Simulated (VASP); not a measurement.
Output of a VASP run:

### OSZICAR
```
       N       E                     dE             d eps       ncg     rms          rms(c)
DAV:   1     0.126292296963E+03    0.12629E+03   -0.54514E+03  1736   0.142E+03
DAV:   2    -0.777145745037E+00   -0.12707E+03   -0.12455E+03  2344   0.250E+02
DAV:   3    -0.120097225187E+02   -0.11233E+02   -0.11074E+02  2476   0.101E+02
DAV:   4    -0.128348008173E+02   -0.82508E+00   -0.82067E+00  3296   0.200E+01
DAV:   5    -0.128701536818E+02   -0.35353E-01   -0.35320E-01  2576   0.412E+00    0.349E+00
DAV:   6    -0.126804353748E+02    0.18972E+00   -0.68735E-01  2848   0.477E+00    0.210E+00
DAV:   7    -0.126796408743E+02    0.79450E-03   -0.96640E-02  2784   0.233E+00    0.938E-01
DAV:   8    -0.126874347934E+02   -0.77939E-02   -0.27566E-02  2704   0.191E+00    0.201E-01
DAV:   9    -0.126875107238E+02   -0.75930E-04   -0.42199E-03  3064   0.918E-01    0.972E-02
DAV:  10    -0.126874541456E+02    0.56578E-04   -0.19005E-04  2936   0.119E-01    0.498E-02
DAV:  11    -0.126874307581E+02    0.23388E-04   -0.11913E-04  3152   0.852E-02    0.122E-02
DAV:  12    -0.126874345126E+02   -0.37546E-05   -0.80586E-06  3120   0.265E-02    0.272E-03
DAV:  13    -0.126874346777E+02   -0.16504E-06   -0.12252E-06  3048   0.999E-03    0.156E-03
DAV:  14    -0.126874343460E+02    0.33171E-06   -0.52526E-08  1728   0.223E-03    0.172E-04
DAV:  15    -0.126874344746E+02   -0.12864E-06   -0.28254E-08  1728   0.195E-03    0.189E-04
DAV:  16    -0.126874344784E+02   -0.38258E-08   -0.10865E-08  1728   0.202E-03
   1 F= -.13521105E+02 E0= -.13521105E+02  d E =0.000000E+00
```

**OUTCAR**
```
------------------------ aborting loop because EDIFF is reached ----------------------------------------
 Edisp (eV)   -0.83367
  FORCE on cell =-STRESS in cart. coord.  units (eV):
  Direction    XX          YY          ZZ          XY          YZ          ZX
  --------------------------------------------------------------------------------------
  Total      -0.00323    -0.00323    -0.00323    -0.00000     0.00000    -0.00000
  in kB      -0.09013    -0.09013    -0.09013    -0.00000     0.00000    -0.00000
  external pressure =       -0.09 kB  Pullay stress =        0.00 kB
  volume of cell :       57.37
      direct lattice vectors                 reciprocal lattice vectors
     0.000000000  3.061171357  3.061171357    -0.163336168  0.163336168  0.163336168
     3.061171357  0.000000000  3.061171357     0.163336168 -0.163336168  0.163336168
     3.061171357  3.061171357  0.000000000     0.163336168  0.163336168 -0.163336168
 POSITION                                       TOTAL-FORCE (eV/Angst)
 -----------------------------------------------------------------------------------
      0.00000      0.00000      0.00000         0.000000      0.000000      0.000000
      3.06117      3.06117      3.06117        -0.000000     -0.000000     -0.000000
 -----------------------------------------------------------------------------------
    total drift:                                0.000000      0.000000      0.000000
  FREE ENERGIE OF THE ION-ELECTRON SYSTEM (eV)
  ---------------------------------------------------
  free  energy   TOTEN  =       -13.5211052602 eV

  energy  without entropy=      -13.5211052602  energy(sigma->0) =      -13.52110526

 total charge

# of ion       s       p       d       f       tot
--------------------------------------------------
    1        1.217   1.625   0.010   0.000   2.852
    2        2.017   5.665   0.686   0.134   8.501
--------------------------------------------------
tot          3.234   7.290   0.696   0.134  11.352
```
(Selected blocks of OUTCAR.)

### POSCAR
```
LaAs
1
    0.0000000000     3.0611713568     3.0611713568
    3.0611713568     0.0000000000     3.0611713568
    3.0611713568     3.0611713568     0.0000000000
As La
1 1
Direct
  0.0000000000   0.0000000000   0.0000000000
  0.5000000000   0.5000000000   0.5000000000
```

Reconstruct the remaining input files.

One answer among several that fit: the input of the run itself, PBE GGA with D3 dispersion (Becke-Johnson damping), plane waves, VASP's PBE PAW potentials (set 64).

INCAR:
```
SYSTEM = LaAs
PREC = Accurate
ENCUT = 400
EDIFF = 1E-7
NELM = 100
ALGO = Normal
LREAL = .FALSE.
LASPH = .TRUE.
ISMEAR = -5
GGA = PE
IVDW = 12
LMAXMIX = 6
LWAVE = .FALSE.
LCHARG = .TRUE.
LORBIT = 11
NEDOS = 601
ISIF = 2
```

KPOINTS:
```
Automatic mesh
0
Gamma
12 12 12
```

POTCAR, in this order: As La (PBE.64 set). Program: vasp_std.

The structure comes from a measured LaAs entry (Fm-3m) of the Crystallography Open Database, whose conditions weren't checked. It was relaxed first.
